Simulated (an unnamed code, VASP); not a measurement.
# Two plane-wave programs on PdS2

```
CELL_PARAMETERS angstrom
3.51161 0.00000 0.00000
-1.75580 3.04114 0.00000
0.00000 0.00000 32.00000
ATOMIC_POSITIONS crystal
Pd 0.00000 0.00000 0.50000
S 0.33333 0.66667 0.53931
S 0.66667 0.33333 0.46069
```

The cell was built by a generator and needn't be a form met in nature.

Alike in both runs: functional PBE; dispersion D3(BJ); k mesh 9 × 9 × 1; occupations gaussian, width 0.02 eV; no spin polarisation.

The unnamed code relaxed the structure, and its values are those at the end. VASP's run is a single point on that final structure, the one shown.

|  | VASP | unnamed code |
| --- | --- | --- |
| version | VASP 6.6.1 | unnamed code |
| potentials or method | VASP PAW PBE potentials, release 64 (Pd, S) | scalar-relativistic, plane waves, PAW |
| plane-wave cutoff (eV) | 520 | 420 |
| valence electrons in the cell | 22 | 30 |

|  | VASP | unnamed code | unnamed code less VASP |
| --- | --- | --- | --- |
| gap on the k mesh at the Fermi level (eV) | 1.21 | 1.22 | +0.007 |
| least direct gap on the mesh (eV) | 1.45 | 1.45 | -0.001 |
| rms of the force components (eV/Å) | 0.013 | 0.000 | -0.0131 |

With one functional, cell and mesh, what is left measures potentials, basis and numerics. The two sets of potentials don't hold the same shells in valence.

A hybrid or GW would open this gap; PBE tends to underestimate it.

Time and hardware:

- unnamed code: 16 s of wall time on 1 thread of an AMD EPYC 9R45 (Zen 5), started by `dft run input.yaml --threads 1 --pin off --max-ram 3072MiB --backend cpu --events-out ev --progress --plain --runs-dir out`.

Each time is that of a single run on a host shared with other jobs, which can slow it. The unnamed code's time covers its whole relaxation, of 8 steps. The unnamed code was a development build. These times show the scale of the cost.
